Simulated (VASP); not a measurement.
Given:

```yaml
crystal:
  lattice:
    - [0.00000, 1.72685, 1.72685]
    - [1.72685, 0.00000, 1.72685]
    - [1.72685, 1.72685, 0.00000]
  atoms:
    - { symbol: Mn, position: [0.00000, 0.00000, 0.00000] }
```

Level of theory: PBEsol GGA with spin-orbit coupling, VASP's PBE PAW potentials (set 64) (plane waves; VASP). Settings: 400 eV cut-off, 16×16×16 Γ-centred mesh, Gaussian smearing of 0.050 eV, potentials Mn_pv.

Q: Give the energies of bands 7 to 18 at the high-symmetry points, in eV from the Fermi level.

A: 
| band | Γ | X | U | L | W |
|---|---|---|---|---|---|
| 7 | -8.53 | -5.04 | -4.02 | -4.78 | -3.75 |
| 8 | -8.53 | -5.04 | -4.02 | -4.78 | -3.75 |
| 9 | -1.25 | -4.18 | -3.38 | -1.41 | -2.33 |
| 10 | -1.25 | -4.18 | -3.38 | -1.41 | -2.33 |
| 11 | -1.25 | 1.76 | -0.83 | -1.33 | -2.33 |
| 12 | -1.25 | 1.76 | -0.83 | -1.33 | -2.33 |
| 13 | -1.19 | 2.12 | 0.75 | 0.53 | 0.33 |
| 14 | -1.19 | 2.12 | 0.75 | 0.53 | 0.33 |
| 15 | 0.55 | 2.19 | 1.69 | 1.79 | 2.15 |
| 16 | 0.55 | 2.19 | 1.69 | 1.79 | 2.15 |
| 17 | 0.55 | 3.68 | 8.24 | 1.84 | 10.24 |
| 18 | 0.55 | 3.68 | 8.24 | 1.84 | 10.24 |

It has no gap at this level: it comes out as a metal or semimetal.

The structure was generated: Mn was put into the fcc type (Fm-3m), which need not be its known phase. It was relaxed first, which changed the volume by -10 %.
